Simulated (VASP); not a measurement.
Given:

```
CELL_PARAMETERS angstrom
      2.16515    -3.75014     0.00000
      2.16515     3.75014     0.00000
      0.00000     0.00000     7.40816
ATOMIC_POSITIONS crystal
  Cd 0.99000 0.01000 0.00000
  I  0.33333 0.66667 0.23190
  I  0.66667 0.33333 0.76810
```

Level of theory: PBE GGA, VASP's PBE PAW potentials (set 64) (plane waves; VASP). Run with 480 eV cut-off, 6×6×4 Γ-centred mesh, Gaussian smearing of 0.050 eV, potentials Cd I.

Without a dispersion term in the relaxation, distances and binding between the weakly bound layers, chains or molecules are unreliable, and so is what depends on them.

What does the run give for the energy per atom (σ→0), largest force?

The energy per atom (σ→0) is -1.847 eV/atom and the largest force is 0.124 eV/Å.

Total energies compare only between runs with the same potentials, cut-off and functional.

The compound is CdI2 in the 1T layered structure. This cell was strained or had an atom moved on purpose.
